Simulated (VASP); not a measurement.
# BeB2 (Fm-3m) in VASP: relaxation of cell and atoms with PBEsol

Aim: the relaxation of cell and atoms of BeB2 with PBEsol.

Everything below comes from runs of VASP 6.6.1. Logs are shortened: lines on timing, memory, paths and dates and some standing lists are left out, and cuts for length are marked.

### 1 The cell of the first run

The structure is cubic, space group Fm-3m (No. 225). The conventional cell has a = 4.480 Å, b = 4.480 Å, c = 4.480 Å, α = 90.00°, β = 90.00°, γ = 90.00°. Within 2.6 Å of Be (site symmetry m-3m) lie 8 B at 1.94 Å. Within 2.6 Å of B (site symmetry -43m) lie 4 Be at 1.94 Å and 6 B at 2.24 Å.

### 2 Relaxation of cell and atoms, PBEsol

The input, INCAR:

```
ALGO = Normal
EDIFF = 1E-7
EDIFFG = -0.01
ENCUT = 600
GGA = PS
GGA_COMPAT = F
IBRION = 2
ISIF = 3
ISMEAR = -1
LASPH = T
LCHARG = F
LREAL = F
LWAVE = F
NELM = 120
NELMIN = 4
NSW = 80
PREC = Accurate
SIGMA = 0.1
```

The input, KPOINTS:

```
k-points
0
Gamma
  17 17 17
```

The input, POSCAR:

```
BeB2
1.0
    0.0000000000      2.2400000000      2.2400000000
    2.2400000000      0.0000000000      2.2400000000
    2.2400000000      2.2400000000      0.0000000000
Be B
1 2
Direct
    0.0000000000      0.0000000000      0.0000000000
    0.2500000000      0.2500000000      0.2500000000
    0.7500000000      0.7500000000      0.7500000000
```

Potentials or basis: VASP PAW PBE potentials, release 64 (Be, B).

Run with:

```console
$ cat potpaw_PBE.64/Be/POTCAR potpaw_PBE.64/B/POTCAR > POTCAR
$ mpirun -np 1 vasp_std > vasp.out
```

OUTCAR:

```text
EDIFF = 1E-7
   EDIFFG = -0.01
   ENCUT = 600
   GGA = PS
   IBRION = 2
   ISIF = 3
   ISMEAR = -1
   LASPH = T
   LREAL = F
   NELM = 120
   NELMIN = 4
   NSW = 80
   PREC = Accurate

 ion  position               nearest neighbor table
   1  0.000  0.000  0.000-   3 1.94   3 1.94   3 1.94   2 1.94   3 1.94   2 1.94   2 1.94   2 1.94

   2  0.250  0.250  0.250-   1 1.94   1 1.94   1 1.94   1 1.94
   3  0.750  0.750  0.750-   1 1.94   1 1.94   1 1.94   1 1.94

  LATTYP: Found a face centered cubic cell.
 ALAT       =     4.4800000000

  Lattice vectors:

 A1 = (   0.0000000000,   2.2400000000,   2.2400000000)
 A2 = (   2.2400000000,   0.0000000000,   2.2400000000)
 A3 = (   2.2400000000,   2.2400000000,   0.0000000000)

Analysis of symmetry for initial positions (statically):
=====================================================================
 Subroutine PRICEL returns:
 Original cell was already a primitive cell.

 Routine SETGRP: Setting up the symmetry group for a
 face centered cubic supercell.

 Subroutine GETGRP returns: Found 48 space group operations
 (whereof 48 operations were pure point group operations)
 out of a pool of 48 trial point group operations.

The static configuration has the point symmetry O_h .

Analysis of symmetry for dynamics (positions and initial velocities):
=====================================================================
 Subroutine PRICEL returns:
 Original cell was already a primitive cell.

 Routine SETGRP: Setting up the symmetry group for a
 face centered cubic supercell.

 Subroutine GETGRP returns: Found 48 space group operations
 (whereof 48 operations were pure point group operations)
 out of a pool of 48 trial point group operations.

The dynamic configuration has the point symmetry O_h .

 Subroutine INISYM returns: Found 48 space group operations
 (whereof 48 operations are pure point group operations),
 and found     1 'primitive' translations

----------------------------------------------------------------------------------------

                                     Primitive cell

  volume of cell :      22.4788

  direct lattice vectors                    reciprocal lattice vectors
     0.000000000  2.240000000  2.240000000    -0.223214286  0.223214286  0.223214286
     2.240000000  0.000000000  2.240000000     0.223214286 -0.223214286  0.223214286
     2.240000000  2.240000000  0.000000000     0.223214286  0.223214286 -0.223214286

  length of vectors
     3.167838380  3.167838380  3.167838380     0.386618484  0.386618484  0.386618484

  position of ions in fractional coordinates (direct lattice)
     0.000000000  0.000000000  0.000000000
     0.250000000  0.250000000  0.250000000
     0.750000000  0.750000000  0.750000000

  ion indices of the primitive-cell ions
   primitive index   ion index
                 1           1
                 2           2
                 3           3

----------------------------------------------------------------------------------------

 KPOINTS: k-points

Automatic generation of k-mesh.
 Grid dimensions read from file:
 generate k-points for:   17   17   17

 Generating k-lattice:

  Cartesian coordinates                     Fractional coordinates (reciprocal lattice)
    -0.013130252  0.013130252  0.013130252     0.058823529  0.000000000  0.000000000
     0.013130252 -0.013130252  0.013130252     0.000000000  0.058823529  0.000000000
     0.013130252  0.013130252 -0.013130252     0.000000000  0.000000000  0.058823529

  Length of vectors
     0.022742264  0.022742264  0.022742264

  Shift w.r.t. Gamma in fractional coordinates (k-lattice)
     0.000000000  0.000000000  0.000000000

 Subroutine IBZKPT returns following result:
 ===========================================

 Found    165 irreducible k-points:

 Following reciprocal coordinates:
            Coordinates               Weight
  0.000000  0.000000  0.000000      1.000000
  0.058824  0.000000  0.000000      8.000000
  0.117647  0.000000  0.000000      8.000000
  0.176471  0.000000  0.000000      8.000000
  0.235294  0.000000  0.000000      8.000000
  0.294118  0.000000  0.000000      8.000000
[... 16 lines left out ...]
 -0.176471  0.058824  0.000000     24.000000
 -0.117647  0.058824  0.000000     24.000000
 [... further k-points ...]
   k-points           NKPTS =    165   k-points in BZ     NKDIM =    165   number of bands    NBANDS=      8
   number of dos      NEDOS =    301   number of ions     NIONS =      3
   total plane-waves  NPLWV =  21952
   dimension x,y,z NGX =    28 NGY =   28 NGZ =   28
   dimension x,y,z NGXF=    56 NGYF=   56 NGZF=   56
   ions per type =               1   2
   NGX,Y,Z   is equivalent  to a cutoff of  14.69, 14.69, 14.69 a.u.
   NGXF,Y,Z  is equivalent  to a cutoff of  29.39, 29.39, 29.39 a.u.
 SYSTEM =  unknown system
   PREC   = accura    normal or accurate (medium, high low for compatibility)
   ISTART =      0    job   : 0-new  1-cont  2-samecut
   ICHARG =      2    charge: 1-file 2-atom 10-const
   ISPIN  =      1    spin polarized calculation?
   LNONCOLLINEAR =      F non collinear calculations
   LSORBIT =      F    spin-orbit coupling
   LASPH  =      T    aspherical Exc in radial PAW
   ENCUT  =  600.0 eV  44.10 Ry    6.64 a.u.   6.33  6.33  6.33*2*pi/ulx,y,z
   NELM   =    120;   NELMIN=  4; NELMDL= -5     # of ELM steps
   EDIFF  = 0.1E-06   stopping-criterion for ELM
   LREAL  =      F    real-space projection
   EDIFFG = -.1E-01   stopping-criterion for IOM
   NSW    =     80    number of steps for IOM
   IBRION =      2    ionic relax: 0-MD 1-quasi-New 2-CG
   NFREE  =      1    steps in history (QN), initial steepest desc. (CG)
   ISIF   =      3    stress and relaxation
   ISYM   =      2    0-nonsym 1-usesym 2-fastsym
   POTIM  = 0.5000    time-step for ionic-motion
   TEBEG  =    0.0;   TEEND  =   0.0 temperature during run
   PSTRESS=    0.0 pullay stress
   NELECT =       8.0000    total number of electrons
   NUPDOWN=      -1.0000    fix difference up-down
   EMIN   =  10.00;   EMAX   =-10.00  energy-range for DOS
   EFERMI =   0.00;   METHOD = LEGACY
   ISMEAR =    -1;   SIGMA  =   0.10  broadening in eV -4-tet -1-fermi 0-gaus
   EFERMI_NEDOS =   21; number of points for ismear=-14 and -15
   IALGO  =     38    algorithm
   IMIX   =      4    mixing-type and parameters
     AMIX     =   0.40;   BMIX     =  1.00
     AMIX_MAG =   1.60;   BMIX_MAG =  1.00
  volume/ion in A,a.u.               =       7.49        50.56
  Fermi-wavevector in a.u.,A,eV,Ry     =   1.160148  2.192362 18.312678  1.345944
  Thomas-Fermi vector in A             =   2.296734
   LORBIT       =      0    0 simple, 1 ext, 2 COOP (PROOUT), +10 PAW based schemes
   GGA     = PS    functional components
   LHFCALC =     F    Hartree Fock is set to
   AEXX    =    0.0000 exact exchange contribution
   IVDW    =     0    specifies the selected vdW correction
   LEPSILON=     F    determine dielectric tensor
   LRPA    =     F    only Hartree local field effects (RPA)
 conjugate gradient relaxation of ions
 non-spin polarized calculation
  energy-cutoff  :      600.00
  volume of cell :       22.48
 maximum number of plane-waves:       763
 NGX is ok and might be reduce to    28
   NGX = 13   NGY = 13   NGZ = 13

--------------------------------------- Ionic step        1  -------------------------------------------

 number of electron       8.0000000 magnetization

 Free energy of the ion-electron system (eV)
  ---------------------------------------------------
  ext. energy  EPLUGINS =         0.00000000
  ---------------------------------------------------
  free energy    TOTEN  =       -15.96477951 eV

  energy without entropy =      -15.94388484  energy(sigma->0) =      -15.95433217

------------------------ aborting loop because EDIFF is reached ----------------------------------------

  FORCE on cell =-STRESS in cart. coord.  units (eV):
  Direction    XX          YY          ZZ          XY          YZ          ZX
  --------------------------------------------------------------------------------------
  -------------------------------------------------------------------------------------
  Total       -1.7388365     -1.7388365     -1.7388365      0.0000000     -0.0000000      0.0000000
  in kB     -123.9353757   -123.9353757   -123.9353757      0.0000000     -0.0000000      0.0000000
  external PRESSURE =    -123.9353757 kB  Pullay stress =       0.0000000 kB
[... 59 lines left out ...]
  energy  without entropy=      -16.0131622331  energy(sigma->0) =      -16.02335291

--------------------------------------- Ionic step        3  -------------------------------------------

 number of electron       8.0000000 magnetization

 Free energy of the ion-electron system (eV)
  ---------------------------------------------------
  ext. energy  EPLUGINS =         0.00000000
  ---------------------------------------------------
  free energy    TOTEN  =       -16.03412691 eV

  energy without entropy =      -16.01372809  energy(sigma->0) =      -16.02392750

 E-fermi :   7.3900     XC(G=0): -11.7974

 val. band max:        7.3803668113   @ k =   0.0588   0.0000   0.0000
 cond. band min:       7.4197092588   @ k =  -0.4118   0.4118   0.0000
 fundamental gap:      0.0393424476
 Fermi energy:         7.3900279094

 k-point     1 :       0.0000    0.0000    0.0000
  band No.  band energies     occupation
      1      -7.4364      2.00000
      2       7.4525      0.69754
      3       7.4525      0.69754
      4       7.4525      0.69754
      5      11.2371      0.00000
      6      11.2371      0.00000
      7      11.2371      0.00000
      8      14.2755      0.00000
[... 243 lines left out ...]
 k-point    24 :      -0.1176    0.0588    0.0000
  band No.  band energies     occupation
      1      -7.0425      2.00000
      2       5.1722      2.00000
      3       6.2138      1.99998
      4       7.7577      0.04934
      5      10.4436      0.00000
      6      11.8626      0.00000
      7      12.5068      0.00000
      8      14.8707      0.00000

 [... further k-points ...]

------------------------ aborting loop because EDIFF is reached ----------------------------------------

  FORCE on cell =-STRESS in cart. coord.  units (eV):
  Direction    XX          YY          ZZ          XY          YZ          ZX
  --------------------------------------------------------------------------------------
  -------------------------------------------------------------------------------------
  Total        0.0031840      0.0031840      0.0031840      0.0000000      0.0000000      0.0000000
  in kB        0.2453969      0.2453969      0.2453969      0.0000000      0.0000000      0.0000000
  external PRESSURE =       0.2453969 kB  Pullay stress =       0.0000000 kB
[... 18 lines left out ...]
  FREE ENERGIE OF THE ION-ELECTRON SYSTEM (eV)
  ---------------------------------------------------
  free  energy   TOTEN  =       -16.0341269117 eV

  energy  without entropy=      -16.0137280903  energy(sigma->0) =      -16.02392750

 reached required accuracy - stopping structural energy minimisation
```

Wall time 38 s (1 thread of AMD EPYC 9R45 (Zen 5), shared host); peak memory 0.15 GiB.

Results:

| Quantity | Value |
| --- | --- |
| Free energy | -16.0341 eV |
| Relaxed volume | 6.93 Å³/atom |
| Relaxed cell | a = 3.086 Å, b = 3.086 Å, c = 3.086 Å, α = 60.00°, β = 60.00°, γ = 60.00° |
| Space group after relaxing (to 0.1 Å) | Fm-3m (No. 225) |
| Energy gained by relaxing | 23.1 meV/atom |
| Ionic steps | 3 |
| Pressure after relaxing | 0.0 GPa |
| Band gap on the k mesh | zero (bands 4 and 5 overlap by 2.41 eV) |

The path:
| step | energy change (eV) | largest force (eV/Å) | pressure (GPa) | volume (Å³) |
| --- | --- | --- | --- | --- |
| 1 | 0.0000 | 0.0000 | -12.39 | 22.48 |
| 2 | -0.0688 | 0.0000 | 1.30 | 20.65 |
| 3 | -0.0693 | 0.0000 | 0.02 | 20.79 |

Final structure:
```cif
data_structure
_symmetry_space_group_name_H-M 'P 1'
_symmetry_Int_Tables_number 1
_cell_length_a 3.0863
_cell_length_b 3.0863
_cell_length_c 3.0863
_cell_angle_alpha 60.000
_cell_angle_beta 60.000
_cell_angle_gamma 60.000
_cell_volume 20.79
loop_
_atom_site_label
_atom_site_type_symbol
_atom_site_fract_x
_atom_site_fract_y
_atom_site_fract_z
_atom_site_occupancy
Be1 Be 0.00000 0.00000 0.00000 1
B1 B 0.25000 0.25000 0.25000 1
B2 B 0.75000 0.75000 0.75000 1
```

Caveat: the PAW data sets were made with another functional, which shifts forces and pressure a little.
